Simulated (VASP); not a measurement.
Set up this calculation in VASP 6.6.1, as the native input.

| Quantity | Value |
| --- | --- |
| Task | single point |
| Functional | PBE |
| Potentials or basis | VASP PAW PBE potentials, release 64 (Ca_sv, Au) |
| Cutoff | 520 eV |
| k mesh | 4 × 4 × 4 |
| Occupations | gaussian, width 0.1 eV |
| Spin | no spin polarisation |
| Dipole correction | no |
| Further INCAR settings | ALGO = Normal; EDIFF = 1e-06; NBANDS = 23 |

The structure of CaAu2 lies in POSCAR:

```
CaAu2
1.0
    3.8066181500      0.0000000000      0.0000000000
    0.0000000000      3.8066181500      0.0000000000
    0.0000000000      0.0000000000      4.9918829900
Ca Au
1 2
Direct
    0.0000000000      0.0000000000      0.0000000000
    0.5000000000      0.5000000000      0.5000000000
    0.0000000000      0.0000000000      0.5000000000
```

The cell was built by a generator and needn't be a form met in nature.

The cell isn't the ideal one: random cell by space group and Wyckoff sites (P4/mmm, No. 123).

The input as run:

INCAR

```
SYSTEM = CaAu2
PREC     = Accurate       ! precision mode
ENCUT    = 520            ! plane-wave cutoff, eV
EDIFF    = 1E-6           ! SCF threshold, eV
ISMEAR   = 0              ! smearing method
SIGMA    = 0.1            ! smearing width, eV
LREAL    = .FALSE.        ! projectors in reciprocal space
LASPH    = .TRUE.         ! aspherical terms in the spheres
NELM     = 100            ! most SCF steps
ALGO     = Normal         ! electronic algorithm
ISIF     = 2              ! what is computed and relaxed
LWAVE    = .FALSE.        ! write WAVECAR
LCHARG   = .FALSE.        ! write CHGCAR
GGA      = PE             ! functional
NBANDS   = 23             ! bands
```

KPOINTS

```
regular mesh
0
G
  4 4 4
  0 0 0
```

Potentials or basis: VASP PAW PBE potentials, release 64 (Ca_sv, Au).

Run with:

```console
$ cat potpaw_PBE.64/Ca_sv/POTCAR potpaw_PBE.64/Au/POTCAR > POTCAR
$ mpirun -np 1 vasp_std > vasp.out
```

Results of the run:

| Property | Result |
| --- | --- |
| Pressure | 8.9 GPa |
| Band gap on the k mesh | none (metal or under the smearing width) |

Caveat: the k mesh is coarse (spacing up to 0.41 Å⁻¹), so the values aren't converged.

It took 15 s on 1 thread of AMD EPYC 9R45 96-Core Processor (Zen 5), on a shared host, peak memory 0.16 GiB.
